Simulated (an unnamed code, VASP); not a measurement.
# W (zigzag W chain) in two plane-wave programs, part 2 of 2

Aim: how closely do two programs agree when they are given the same cell, functional and k mesh? The structure shown is the end of the unnamed-code relaxation below.

VASP 6.6.1 and the unnamed code.

So far. Step 4 (Comparison): The forces differ by 748 meV/Å r.m.s., where the r.m.s. force is 0.001 eV/Å in the unnamed code and 0.749 eV/Å in VASP: the atoms lie near their places of rest in the unnamed code, so a percentage would say little (all taken over all components).

### 6. VASP: single point, PBEsol

Level of this step: PBEsol, zero-moment start; plane waves and PAW (W) (VASP).

The same cell, functional, mesh and smearing now go to VASP, with its own data sets.

File INCAR:

```
SYSTEM = W
PREC = Accurate
ENCUT = 600
EDIFF = 1E-06
NELM = 200
ISMEAR = -1
SIGMA = 0.05
LREAL = .FALSE.
ALGO = Normal
GGA = PS
NBANDS = 13
ISPIN = 2
MAGMOM = -0 -0
LASPH = .TRUE.
LMAXMIX = 4
LORBIT = 11
LWAVE = .FALSE.
LCHARG = .FALSE.
ISIF = 2
GGA_COMPAT = .FALSE.
KPAR = 2
```

File POSCAR:

```
W
1.0
    9.0000000000      0.0000000000      0.0000000000
    0.0000000000      7.5000000000      0.0000000000
    0.0000000000      0.0000000000      2.9429344455
W
2
Direct
    0.4033534300      0.5000000000      0.0000000000
    0.5966465700      0.5000000000      0.5000000000
```

File KPOINTS:

```
Automatic mesh
0
Gamma
1 1 15
0 0 0
```

The projector-augmented-wave data sets are W (PBE family, release 64).

Run with:

```
$ mpirun -np 2 vasp_std
```

Numbers of over 12 decimals in the logs are rounded to 6 here.

The program printed:

```text
[banner, memory and clock lines left out]
running    2 mpi-ranks, on    1 nodes
[...]
|                                                                             |
|               ----> ADVICE to this user running VASP <----                  |
|                                                                             |
|     You enforced a specific xc type in the INCAR file but a different       |
|     [... a line on the potential file left out ...]
|     I HOPE YOU KNOW WHAT YOU ARE DOING!                                     |
|                                                                             |

 LDA part: xc-table for (Slater+PW92), standard interpolation
 POSCAR, INCAR and KPOINTS ok, starting setup
[...]
entering main loop
       N       E                     dE             d eps       ncg     rms          rms(c)
DAV:   1     0.501488136775E+02    0.50149E+02   -0.38771E+03   416   0.717E+02
DAV:   2    -0.132745566869E+02   -0.63423E+02   -0.55893E+02   693   0.109E+02
DAV:   3    -0.218271681286E+02   -0.85526E+01   -0.81793E+01   564   0.487E+01
DAV:   4    -0.220703020695E+02   -0.24313E+00   -0.23459E+00   546   0.821E+00
[...]
DAV:  15    -0.196715595742E+02   -0.16296E-04   -0.80186E-06   471   0.185E-02    0.441E-03
DAV:  16    -0.196715617631E+02   -0.21889E-05   -0.26721E-06   531   0.999E-03    0.191E-03
DAV:  17    -0.196715621128E+02   -0.34964E-06   -0.19831E-07   436   0.240E-03
   1 F= -.19671562E+02 E0= -.19662052E+02  d E =-.190192E-01  mag=     0.0000
```

OUTCAR, selected parts (step 6):

```text
  Total       -2.0666028     -0.3750469     -1.7099683      0.0000000      0.0000000      0.0000000
  in kB      -16.6679905     -3.0249058    -13.7915880      0.0000000      0.0000000      0.0000000
  external PRESSURE =     -11.1614947 kB  Pullay stress =       0.0000000 kB

 POSITION                                       TOTAL-FORCE (eV/Angst)
 -----------------------------------------------------------------------------------
      3.63018      3.75000      0.00000         1.359215      0.000000      0.000000
      5.36982      3.75000      1.47147        -1.359215      0.000000      0.000000
 -----------------------------------------------------------------------------------
    total drift:                                0.000000      0.000000      0.000000

  FREE ENERGIE OF THE ION-ELECTRON SYSTEM (eV)
  ---------------------------------------------------
  free  energy   TOTEN  =       -19.6715621128 eV

  energy  without entropy=      -19.6525428727  energy(sigma->0) =      -19.66205249

 magnetization (x)
# of ion       s       p       d       tot
------------------------------------------
    1       -0.000   0.000  -0.000  -0.000
    2       -0.000   0.000  -0.000  -0.000
--------------------------------------------------
tot         -0.000   0.000  -0.000  -0.000

[... 3 further parts left out ...]
[key lines of the parts left out:]
E-fermi :  -1.9800
```

### 7. Comparison

What differs besides the data sets and the points named for the pairs above, as far as they apply: the data sets hold 28 valence electrons in the unnamed code (on its default PAW (the set named soft_2) files) and 12 in VASP; the unnamed code makes its cores anew for this functional, VASP keeps those of its PBE data sets. Total energies have different zeros and are not compared.

The two programs side by side:

```csv
quantity,unnamed code,VASP,difference
pressure (GPa),-0.02,-1.12,+1.09
```

Forces (eV/Å; atoms numbered as in POSCAR):

```csv
atom,"unnamed code x, y, z","VASP x, y, z"
W1,"0.000, 0.000, 0.000","1.359, 0.000, 0.000"
W2,"0.000, 0.000, 0.000","-1.359, 0.000, 0.000"
```

The forces differ by 785 meV/Å r.m.s., where the r.m.s. force is 0.000 eV/Å in the unnamed code and 0.785 eV/Å in VASP: the atoms lie near their places of rest in the unnamed code, so a percentage would say little (all taken over all components).

### 8. The unnamed code: relaxation, LDA

This run makes the geometry at which the two programs are then compared. The cell compared in this pair holds 197.16 Å³, against 198.65 Å³ for the pair before.

The structure compared here is the end of the unnamed-code relaxation.

File input.yaml:

```yaml
crystal:
  lattice:
    - [9.0, 0.0, 0.0]
    - [0.0, 7.5, 0.0]
    - [0.0, 0.0, 5.4354253816]
  atoms:
    - { symbol: W, position: [0.419720363, 0.5, 0.0], spin: 2.0 }
    - { symbol: W, position: [0.580279637, 0.5, 0.5], spin: 2.0 }
magnetization:
  spin_polarized: true
kpoints:
  mp_grid: { grid: [1, 1, 15] }
scf:
  occupations: { method: fermi_dirac, width: 0.05 }
hamiltonian:
  xc: lda
relax:
  cell: { fix: [a, b, alpha, beta, gamma] }
  max_steps: 60
```

Run with:

```
$ dft run input.yaml --threads 4 --pin off --max-ram 8192MiB --backend cpu --events-out ev --progress --plain --runs-dir out
```

The program printed:

```text
[...]
Crystal: 2 atoms, lattice volume = 366.891 Å³
Basis set: ecut = 420 eV, 7205 PW (Γ)
Bands: 20, of which v1, the nominal top of the filled ones, is band 14 counted from 1 (13 counted from 0)
Symmetry: 8 space group operations
[...]
k-points: 8 of 15
[...]
Starting moments: Σ|m| = 4 μB on 2 of 2 sites
[...]
0.000000      -0.335665       0.000000
        0.000000       0.000000       0.014544
  P = ⅓ Tr σ = -0.0305 GPa (-0.305 kbar)
--- Relaxed structure (16 steps of the walk, 16 accepted, 1 SCFs on fresh bases) ---
[...]
cell:  # Å, volume = 197.1613 Å³
    - [9.0, 0.0, 0.0]
    - [0.0, 7.5, 0.0]
    - [0.0, 0.0, 2.920908]
  atoms:
    - { symbol: W, position: [0.596178, 0.5, 0.0] }
    - { symbol: W, position: [0.403822, 0.5, 0.5] }
[key lines of the parts left out:]
SCF converged after 8 iterations
Magnetization: 0.0000 μB (14.0000 up, 14.0000 down)
Free energy (F): -20251.254860 eV
Fermi energy:    0.232795 eV
```

The job ended after 42 s (4 threads of Arm Neoverse V1, shared host).

### 9. VASP: single point, LDA

The same cell, functional (in two slightly different forms), mesh and smearing now go to VASP, with its own data sets.

INCAR, as its differences from that of step 6:

```diff
@@ -9,6 +9,6 @@
 ALGO = Normal
-GGA = PS
+GGA = CA
 NBANDS = 13
 ISPIN = 2
-MAGMOM = -0 -0
+MAGMOM = 0 0
 LASPH = .TRUE.
```

File POSCAR:

```
W
1.0
    9.0000000000      0.0000000000      0.0000000000
    0.0000000000      7.5000000000      0.0000000000
    0.0000000000      0.0000000000      2.9209084015
W
2
Direct
    0.5961779381      0.5000000000      0.0000000000
    0.4038220619      0.5000000000      0.5000000000
```

KPOINTS is that of step 6.

PAW data sets: W (LDA family, release 64).

Run with:

```
$ mpirun -np 2 vasp_std
```

The program printed:

```text
[banner, memory and clock lines left out]
running    2 mpi-ranks, on    1 nodes
[...]
LDA part: xc-table for (Slater(with rela. corr.)+CA(PZ))
 , standard interpolation
 POSCAR, INCAR and KPOINTS ok, starting setup
[...]
entering main loop
       N       E                     dE             d eps       ncg     rms          rms(c)
DAV:   1     0.504870317532E+02    0.50487E+02   -0.38553E+03   416   0.714E+02
DAV:   2    -0.141166414254E+02   -0.64604E+02   -0.58492E+02   727   0.105E+02
DAV:   3    -0.224610339044E+02   -0.83444E+01   -0.80437E+01   565   0.453E+01
DAV:   4    -0.226518222613E+02   -0.19079E+00   -0.18896E+00   618   0.756E+00
[...]
DAV:  15    -0.202213815233E+02   -0.33715E-04   -0.48419E-06   511   0.647E-03    0.263E-03
DAV:  16    -0.202213911222E+02   -0.95989E-05   -0.25155E-06   531   0.446E-03    0.122E-03
DAV:  17    -0.202213915823E+02   -0.46012E-06   -0.73235E-08   419   0.977E-04
   1 F= -.20221392E+02 E0= -.20213046E+02  d E =-.166918E-01  mag=     0.0000
```

OUTCAR, selected parts (step 9):

```text
  Total       -2.4178699     -0.4178253     -1.7890958      0.0000000      0.0000000      0.0000000
  in kB      -19.6481560     -3.3953428    -14.5385958      0.0000000      0.0000000      0.0000000
  external PRESSURE =     -12.5273649 kB  Pullay stress =       0.0000000 kB

 POSITION                                       TOTAL-FORCE (eV/Angst)
 -----------------------------------------------------------------------------------
      5.36560      3.75000      0.00000        -1.565796      0.000000      0.000000
      3.63440      3.75000      1.46045         1.565796      0.000000      0.000000
 -----------------------------------------------------------------------------------
    total drift:                                0.000000     -0.000000      0.000000

  FREE ENERGIE OF THE ION-ELECTRON SYSTEM (eV)
  ---------------------------------------------------
  free  energy   TOTEN  =       -20.2213915823 eV

  energy  without entropy=      -20.2046998074  energy(sigma->0) =      -20.21304569

 magnetization (x)
# of ion       s       p       d       tot
------------------------------------------
    1        0.000   0.000   0.000   0.000
    2        0.000   0.000   0.000   0.000
--------------------------------------------------
tot          0.000   0.000   0.000   0.000

[... 1 part as in an earlier step ...]

[... 2 further parts left out ...]
[key lines of the parts left out:]
E-fermi :  -2.0950
```

### 10. Differences

What differs besides the data sets and the points named for the pairs above, as far as they apply: the two LDA forms differ slightly; the data sets hold 28 valence electrons in the unnamed code (on its default PAW (the set named soft_2) files) and 12 in VASP; VASP's log shows a relativistic correction to its local exchange, the unnamed code's none. Total energies have different zeros and are not compared.

Both answers:

```
      quantity  unnamed  VASP  difference
pressure (GPa)   -0.03  -1.25       +1.22
```

Forces (eV/Å; atoms numbered as in POSCAR):

```csv
atom,"unnamed code x, y, z","VASP x, y, z"
W1,"-0.007, 0.000, 0.000","-1.566, 0.000, 0.000"
W2,"0.007, 0.000, 0.000","1.566, 0.000, 0.000"
```

The forces differ by 900 meV/Å r.m.s., where the r.m.s. force is 0.004 eV/Å in the unnamed code and 0.904 eV/Å in VASP: the atoms lie near their places of rest in the unnamed code, so a percentage would say little (all taken over all components).

### 11. Results

```json
{"r.m.s. force difference (single point, PBE)": "100 % of the r.m.s. force", "difference in pressure (single point, PBE)": "1.0 GPa", "r.m.s. force difference (single point, PBEsol)": "100 % of the r.m.s. force", "difference in pressure (single point, PBEsol)": "1.1 GPa", "r.m.s. force difference (single point, LDA)": "100 % of the r.m.s. force", "difference in pressure (single point, LDA)": "1.2 GPa"}
```

The r.m.s. force difference is 100 % of the r.m.s. force (single point, PBEsol), beyond the 3 % picked in this series as the mark of a large difference. The data sets hold unlike numbers of valence electrons (28 in the unnamed code and 12 in VASP), so part of the differences may come from the potentials. By the marks of this series, far apart in the single point, PBE pair: the r.m.s. force difference, 100 % of the r.m.s. force and the difference in pressure, 1.0 GPa. What causes the difference of the single point, PBE pair stays open here. By the marks of this series, far apart in the single point, PBEsol pair: the r.m.s. force difference, 100 % of the r.m.s. force and the difference in pressure, 1.1 GPa. What causes the difference of the single point, PBEsol pair stays open here. By the marks of this series, far apart in the single point, LDA pair: the r.m.s. force difference, 100 % of the r.m.s. force and the difference in pressure, 1.2 GPa. 5 further pairs of this series are not shown here. Such differences can come from data sets, numerical settings and the points named under the comparisons, not from the functional's error against experiment.

[Lines on the potential files, build, host, timing and source positions are cut from VASP's logs without a mark.]

[Logs are printed without paths, hosts, clocks, repeated set-up lines and the standing remarks that a program may print on its own settings, such as how far it seeks lower states.]

[Hosts, paths, dates, database ids (printed as entryN), source tags and the programs' standing remarks are cut or masked in the printed files.]

[VASP runs that did not converge can be left out without a line of their own.]
